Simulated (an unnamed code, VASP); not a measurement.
# Zr (Zr strained to the junction's net): VASP beside the unnamed code

Wanted: the spread between two codes on one cell, functional and k mesh. The structure shown is the end of the unnamed-code relaxation below.

Calculated with the unnamed code; plane waves, with VASP 6.6.1 beside it; PBE.

## Step 1: The structure

It takes space group P6_3/mmc (No. 194, hexagonal). The conventional cell has a = 3.097 Å, b = 3.097 Å, c = 5.398 Å, α = 90.00°, β = 90.00°, γ = 120.00°. Nearest to Zr lie 12 Zr at 3.10 to 3.24 Å.

## Step 2: unnamed code: relaxation, PBE

The unnamed code runs on its default PAW (the set named soft_2) files.

This run makes the geometry at which the two programs are then compared.

The input, input.yaml:

```yaml
crystal:
  lattice:
    - [3.097, 0.0, 0.0]
    - [-1.5485, 2.6820806755, 0.0]
    - [0.0, 0.0, 5.3190176471]
  atoms:
    - { symbol: Zr, position: [0.0, 0.0, 0.0] }
    - { symbol: Zr, position: [0.3333333333, 0.6666666667, 0.5] }
kpoints:
  mp_grid: { grid: [12, 12, 6] }
scf:
  occupations: { method: fermi_dirac, width: 0.1 }
  max_iter: 150
hamiltonian:
  xc: pbe
relax:
  f_tol: 0.01
  max_steps: 40
  cell: { fix: [a, b, angles] }
```

Started as:

```
$ dft run input.yaml --threads 4 --pin off --max-ram 16384MiB --backend cpu --events-out ev --progress --plain --runs-dir out
```

Numbers of over 12 decimals in the logs are rounded to 6 here.

The program printed:

```text
Engine: dft, aarch64-unknown-linux-gnu
Pseudopotentials: kind: paw
Pseudopotential: Zr, paw, valence charge 12, recommended cutoff 420 eV (normal), Zr.paw
Functional definition: PBE
  parameter kappa = 0.804
  parameter beta = 0.066725
  exchange = pbe_x(kappa = kappa, mu = beta*pi^2/3)
  correlation = pbe_c(beta = beta)
Crystal: 2 atoms, lattice volume = 44.182 Å³
Basis set: ecut = 420 eV, 881 PW (Γ), exchange–correlation on 48×48×72 points (8 copies of the dense FFT grid, shifted against one another)
Bands: 16, of which v1, the nominal top of the filled ones, is band 12 counted from 1 (11 counted from 0)
Symmetry: 24 space group operations
Space group: P63/mmc (ITA 194), of the structure as read, at distance tolerance 3.5e-5 Å
k-points: 76 of 864
Non-local potential: Zr, projectors of the file, l = 0: 3, l = 1: 2, l = 2: 2, l = 3: 2
PAW form: soft (Blöchl's): semilocal exchange-correlation on the pseudo side does not see the compensation charge
PAW one-centre angular grid: Zr, 590 points (default); XC on 64 Gauss nodes
Initial density: superposition of atomic densities (neutral atoms: chi_scale 0, normalization atom), corrected by the library's trained network
Initial wavefunctions: pseudopotential atomic-orbital guess
Functional: x = pbe(κ = 0.804, μ = 0.219515), c = pbe(β = 0.066725)
SCF iter   1: F=—  HF=-8367.625703 eV  |F-HF|=—  |Δ(HF+E_count)|=         —  Δρ=2.59e-3  dr2=1.09e-3  ethr=1.77e-3  ⟨swp⟩=4.8  Hψ=5168  notcnv=0
preconditioner: auto → Kerker (q_TF=auto, 2.464 Å⁻¹)  [metal: Δε(μ)=0.013 eV  Ē_g=3.282 eV  σ=0.100 eV  W_gap=0.03  n_scr=10 (ndim 8)  ℏωp=15.8 eV  f_vac=0.000  D(μ)=2.39/eV (n_scr^D=22)]
SCF iter   2: F=—  HF=-8367.625161 eV  |F-HF|=—  |Δ(HF+E_count)|=   5.42e-4  Δρ=1.56e-3  dr2=4.61e-4  ethr=4.56e-6  ⟨swp⟩=2.7  Hψ=2706  notcnv=0
SCF iter   3: F=—  HF=-8367.625442 eV  |F-HF|=—  |Δ(HF+E_count)|=   2.81e-4  Δρ=3.00e-4  dr2=2.37e-5  ethr=1.92e-6  ⟨swp⟩=2.9  Hψ=2251  notcnv=0
SCF iter   4: F=—  HF=-8367.625461 eV  |F-HF|=—  |Δ(HF+E_count)|=   1.95e-5  Δρ=1.30e-4  dr2=4.93e-6  ethr=9.86e-8  ⟨swp⟩=2.2  Hψ=2029  notcnv=0
iter 5 did not close the SCF: its close was put off for the readings that it lacked (scf_convergence_deferred on its scf_iter line)
SCF iter   5: F=-8367.625460 eV  HF=-8367.625460 eV  |F-HF|=8.94e-9  |Δ(HF+E_count)|=   1.11e-6  Δρ=1.41e-5  dr2=5.88e-8  ethr=2.06e-8  ⟨swp⟩=2.0  Hψ=1930  notcnv=0
SCF iter   6: F=-8367.625460 eV  HF=-8367.625460 eV  |F-HF|=1.67e-9  |Δ(HF+E_count)|=   1.64e-9  Δρ=3.84e-6  dr2=3.69e-9  ethr=2.45e-10  ⟨swp⟩=2.0  Hψ=4065  notcnv=0
SCF 1 converged in 6 iterations: F = -8367.625460 eV  dr2 = 3.69e-9
  greatest PAW one-centre occupation: 0.996 electrons in one spin orbital (limit 2), on the Zr atom at site 1 (counted from 0), in its partial waves of l = 0
relax step   1: F+E_penalty+E_count = -8367.62546027 eV  Δ(F+E_penalty+E_count) = +0.000e0 eV  max|allowed force component| = 7.401e-17 eV/Å  Δτ_max = 0.0000 Å  P = +5.428 GPa  Ω = 44.182 Å³  fix = [a, b, alpha, beta, gamma]  reactions: a +7.084, b +7.084 GPa  (6 SCF iters, dr2 threshold 1.00e-7 eV, accepted)
[...]
relax step   2: F+E_penalty+E_count = -8367.62887530 eV  Δ(F+E_penalty+E_count) = -3.415e-3 eV  max|allowed force component| = 7.170e-17 eV/Å  Δτ_max = 0.0000 Å  P = +3.225 GPa  Ω = 45.075 Å³  energy of the carried Pulay correction = -1.094e-4 eV  fix = [a, b, alpha, beta, gamma]  reactions: a +5.225, b +5.225 GPa  (5 SCF iters, dr2 threshold 2.00e-7 eV, accepted)
[...]
relax step   3: F+E_penalty+E_count = -8367.62951922 eV  Δ(F+E_penalty+E_count) = -6.439e-4 eV  max|allowed force component| = 5.089e-17 eV/Å  Δτ_max = 0.0000 Å  P = +3.792 GPa  Ω = 44.836 Å³  energy of the carried Pulay correction = -8.034e-5 eV  fix = [a, b, alpha, beta, gamma]  reactions: a +5.711, b +5.711 GPa  (4 SCF iters, dr2 threshold 2.00e-7 eV, accepted)
[...]
relax step   4: F+E_penalty+E_count = -8367.62960457 eV  Δ(F+E_penalty+E_count) = -8.536e-5 eV  max|allowed force component| = 5.089e-17 eV/Å  Δτ_max = 0.0000 Å  P = +3.793 GPa  Ω = 44.836 Å³  fix = [a, b, alpha, beta, gamma]  reactions: a +5.711, b +5.711 GPa  stress off target by 4.44e-2 GPa on what of the cell is left free  SCF on the basis re-selected at this cell (its energy is not comparable with the rows above)  (4 SCF iters)
basis re-selected at this cell: Δ(F+E_penalty+E_count) = -8.536e-5 eV, ΔP = +0.001 GPa vs the last step (what re-selecting the basis moved, of the pressure what is left beyond the Pulay correction that the steps carried, after the strain that the cell walked since its last selection, with what the two solves' SCF thresholds leave and, on support functions, any second-order correction that the steps lacked; it is no measure of the basis error at this ecutwfc). The dense FFT grid was sized anew with the basis: this SCF ran on 24×24×40 points, the steps before it on 24×24×36, so part of this shift can come from that change (see relax.cell in the input reference). [rest of the remark cut]
SCF converged after 4 iterations
Free energy (F): -8367.629605 eV
Harris-Foulkes:  -8367.629605 eV  (|F-HF|=7.28e-12)
Internal energy: -8367.549523 eV  (E = F + TS)
E sigma→0 (E₀):  -8367.589564 eV
Entropy (-TS):   -0.080081 eV (-40.041 meV/atom)
Fermi energy:    14.552753 eV
--- Per-component energies (eV) ---
  E_band       = -177.262723
  E_kinetic    = 667.808680
  E_local      = -1221.519365  (includes V_loc(G=0)·N_el)
  E_nonlocal   = 161.696243
  E_hartree    = 379.322974
  E_xc         = -323.721874
  E_vxc        = -382.433230  (∫ρ·V_xc dr)
  E_paw        = -5908.522950  (= ΣΔE_a)
  E_vpaw       = -161.461064  (= ΣTr[D̂ρ^β])
  E_aug_tail   = 0.000049  (compensation charges beyond the density's cutoff)
  E_ewald      = -2122.613281
  E_smearing   = -0.080081  (= −TS)
  E_closure    = -0.000000  (closes the sum)
  Σ components = -8367.629605   (vs F -8367.629605, Δ=0.00e0)
--- Forces (eV/Å), atoms counted from 1 ---
  atom   1  Zr     0.00000000     0.00000000     0.00000000
  atom   2  Zr     0.00000000     0.00000000    -0.00000000
  max |Σ_I F_I| component: 9.25e-18 eV/Å
--- Stress (GPa, compression-positive) ---
        5.711425      -0.000000      -0.000000
       -0.000000       5.711425       0.000000
       -0.000000       0.000000      -0.044413
  P = ⅓ Tr σ = 3.7928 GPa (37.928 kbar)
--- Relaxed structure (3 steps of the walk, 3 accepted, 1 SCFs on fresh bases) ---
  F+E_penalty+E_count = -8367.62960457 eV   max|allowed force component| = 5.089e-17 eV/Å   (the final SCF, on the basis selected at the relaxed cell)
  cell:  # Å, volume = 44.8362 Å³
    - [3.097000, 0, 0]
    - [-1.548500, 2.682081, 0]
    - [0, 0, 5.397792]
  atoms:
    - { symbol: Zr, position: [9.25185853962003e-18, -5.08852219630634e-17, 0] }
    - { symbol: Zr, position: [0.333333, 0.666667, 0.500000] }
```

It took 2.9 s on 4 threads of Arm Neoverse V1, shared host; peak memory 0.37 GiB.

The column dr2 measures how far the density is from self-consistency, as an energy; F and HF (Harris–Foulkes) agree once it is small.

## Step 3: VASP: single point, PBE

The same cell, functional, mesh and smearing now go to VASP, with its own data sets.

Lines of VASP's logs that name or quote its potential files are left out.

The input, INCAR:

```
SYSTEM = Zr
PREC = Accurate
ENCUT = 500
EDIFF = 1E-06
NELM = 120
ISMEAR = -1
SIGMA = 0.1
LREAL = .FALSE.
ALGO = Normal
GGA = PE
NBANDS = 18
LASPH = .TRUE.
LORBIT = 11
LWAVE = .FALSE.
LCHARG = .FALSE.
ISIF = 2
GGA_COMPAT = .FALSE.
```

The input, POSCAR:

```
Zr
1.0
    3.0970000000      0.0000000000      0.0000000000
   -1.5485000000      2.6820806755      0.0000000000
    0.0000000000      0.0000000000      5.3977920776
Zr
2
Direct
    0.0000000000      0.0000000000      0.0000000000
    0.3333333333      0.6666666667      0.5000000000
```

The input, KPOINTS:

```
Automatic mesh
0
Gamma
12 12 6
0 0 0
```

The projector-augmented-wave data sets are Zr_sv (PBE family, release 64).

Started as:

```
$ mpirun -np 1 vasp_std
```

The program printed:

```text
[banner, memory and clock lines left out]
running    1 mpi-ranks, on    1 nodes
 distrk:  each k-point on    1 cores,    1 groups
 distr:  one band on    1 cores,    1 groups

 POSCAR found type information on POSCAR Zr
 POSCAR found :  1 types and       2 ions
 LDA part: xc-table for (Slater+PW92), standard interpolation
 POSCAR, INCAR and KPOINTS ok, starting setup
 FFT: planning ... GRIDC
 FFT: planning ... GRID_SOFT
 FFT: planning ... GRID
 WAVECAR not read
 entering main loop
       N       E                     dE             d eps       ncg     rms          rms(c)
DAV:   1     0.213555690780E+03    0.21356E+03   -0.13341E+04  2736   0.130E+03
DAV:   2    -0.402187973936E+01   -0.21758E+03   -0.21410E+03  3166   0.373E+02
DAV:   3    -0.173453755343E+02   -0.13323E+02   -0.13171E+02  4986   0.688E+01
DAV:   4    -0.176112256129E+02   -0.26585E+00   -0.26471E+00  3158   0.999E+00
DAV:   5    -0.176187397000E+02   -0.75141E-02   -0.75083E-02  4142   0.121E+00    0.155E+01
DAV:   6    -0.170867518311E+02    0.53199E+00   -0.84284E-01  2932   0.743E+00    0.629E+00
DAV:   7    -0.169908202896E+02    0.95932E-01   -0.56562E-01  3892   0.531E+00    0.109E+00
DAV:   8    -0.169976625049E+02   -0.68422E-02   -0.38344E-02  3572   0.153E+00    0.258E-01
DAV:   9    -0.169978609542E+02   -0.19845E-03   -0.13303E-03  3476   0.348E-01    0.364E-02
DAV:  10    -0.169978198760E+02    0.41078E-04   -0.38162E-05  3768   0.417E-02    0.224E-02
DAV:  11    -0.169978220256E+02   -0.21495E-05   -0.75349E-06  3050   0.315E-02    0.242E-03
DAV:  12    -0.169978219733E+02    0.52235E-07   -0.38537E-07  1672   0.446E-03
   1 F= -.16997822E+02 E0= -.16957771E+02  d E =-.801020E-01
```

Parts of OUTCAR (step 3):

```text
ion  position               nearest neighbor table
   1  0.000  0.000  0.000-   2 3.24   2 3.24   2 3.24   2 3.24   2 3.24   2 3.24
   2  0.333  0.667  0.500-   1 3.24   1 3.24   1 3.24   1 3.24   1 3.24   1 3.24

  LATTYP: Found a hexagonal cell.
 ALAT       =     3.0970000000
 C/A-ratio  =     1.7429099379

 Subroutine GETGRP returns: Found 24 space group operations
 (whereof 12 operations were pure point group operations)

The static configuration has the point symmetry D_3h.
 The point group associated with its full space group is D_6h.

 Found     76 irreducible k-points:

   k-points           NKPTS =     76   k-points in BZ     NKDIM =     76   number of bands    NBANDS=     18

   dimension x,y,z NGX =    24 NGY =   24 NGZ =   40
   dimension x,y,z NGXF=    48 NGYF=   48 NGZF=   80

   ENCUT  =  500.0 eV  36.75 Ry    6.06 a.u.   5.65  5.65  9.84*2*pi/ulx,y,z

   NELECT =      24.0000    total number of electrons

 k-points in reciprocal lattice and weights: Automatic mesh
   0.00000000  0.00000000  0.00000000       0.001
   0.08333333  0.00000000  0.00000000       0.007
   0.16666667  0.00000000  0.00000000       0.007
   0.25000000  0.00000000  0.00000000       0.007
   0.33333333  0.00000000  0.00000000       0.007
   0.41666667  0.00000000  0.00000000       0.007
   0.50000000  0.00000000  0.00000000       0.003
   0.08333333  0.08333333  0.00000000       0.007
   0.16666667  0.08333333  0.00000000       0.014
[...]
0.33333333  0.25000000  0.50000000       0.014
   0.33333333  0.33333333  0.50000000       0.002

 average (electrostatic) potential at core
       1 -74.0413       2 -74.0413

 E-fermi :   9.3457

 k-point     1 :       0.0000    0.0000    0.0000
  band No.  band energies     occupation
    ...
      6     -16.8165      2.00000
      7     -16.7199      2.00000
      8     -16.7199      2.00000
      9       3.7069      2.00000
     10       6.2382      2.00000
     11       9.6716      0.07398
     12      10.0429      0.00187
     13      10.4349      0.00004
     14      10.4349      0.00004
     15      10.9607      0.00000
    ...

 k-point     2 :       0.0833    0.0000    0.0000
  band No.  band energies     occupation
    ...
      6     -16.8361      2.00000
      7     -16.7917      2.00000
      8     -16.7319      2.00000
      9       3.9238      2.00000
     10       6.4575      2.00000
     11       9.6308      0.10927
     12       9.7293      0.04226
     13      10.3531      0.00008
     14      10.6415      0.00000
     15      10.7539      0.00000
    ...

 k-point     3 :       0.1667    0.0000    0.0000
  band No.  band energies     occupation
    ...
      8     -16.7655      2.00000
      9       4.5254      2.00000
     10       7.0093      2.00000
     11       9.0245      1.92258
     12       9.2896      1.27356
     13      10.1295      0.00079
     14      10.7423      0.00000
     15      11.2463      0.00000
     16      11.3378      0.00000
     17      11.7014      0.00000
    ...

  Total        1.6141714      1.6141714     -0.0074857      0.0000000     -0.0000000      0.0000000
  in kB       57.6807681     57.6807681     -0.2674945      0.0000000     -0.0000000      0.0000000
  external PRESSURE =      38.3646806 kB  Pullay stress =       0.0000000 kB

  energy-cutoff  :      500.00
  volume of cell :       44.84
      direct lattice vectors                 reciprocal lattice vectors
     3.097000000  0.000000000  0.000000000     0.322893122  0.186422431  0.000000000
    -1.548500000  2.682080675  0.000000000     0.000000000  0.372844862  0.000000000
     0.000000000  0.000000000  5.397792078     0.000000000  0.000000000  0.185260934

 POSITION                                       TOTAL-FORCE (eV/Angst)
 -----------------------------------------------------------------------------------
      0.00000      0.00000      0.00000        -0.000000      0.000000      0.000000
     -0.00000      1.78805      2.69890         0.000000      0.000000      0.000000
 -----------------------------------------------------------------------------------
    total drift:                                0.000000     -0.000000     -0.000000

  FREE ENERGIE OF THE ION-ELECTRON SYSTEM (eV)
  ---------------------------------------------------
  free  energy   TOTEN  =       -16.9978219733 eV

  energy  without entropy=      -16.9177200123  energy(sigma->0) =      -16.95777099

 total charge
# of ion       s       p       d       tot
------------------------------------------
    1        2.238   5.956   1.693   9.886
    2        2.238   5.956   1.693   9.886
--------------------------------------------------
tot          4.475  11.911   3.386  19.773

[... 3 further parts left out ...]
```

The run ends at a pressure of 3.84 GPa.

## Step 4: Comparison

Known differences besides the potentials themselves: the cutoff is 420 eV in the unnamed code and 500 eV in VASP; the unnamed code's pressure holds a Pulay correction, VASP's none. Total energies have different zeros and are not compared.

Compared:

| quantity | unnamed code | VASP | difference |
| --- | --- | --- | --- |
| pressure (GPa) | 3.79 | 3.84 | -0.04 |

## Step 5: Summary of results

```json
{"difference in pressure (single point, PBE)": "-0.044 GPa"}
```

In words: The difference in pressure is -0.044 GPa (single point, PBE), within the 1 GPa picked in this series as the mark of a large difference. Such differences can come from data sets, numerical settings and the points named under the comparisons, not from the functional's error against experiment.

[Lines on the potential files, build, host, timing and source positions are cut from VASP's logs without a mark.]

[Logs are printed without paths, hosts, clocks, repeated set-up lines and the standing remarks that a program may print on its own settings, such as how far it seeks lower states.]

[Hosts, paths, dates, database ids (printed as entryN), source tags and the programs' standing remarks are cut or masked in the printed files.]

[VASP runs that did not converge can be left out without a line of their own.]
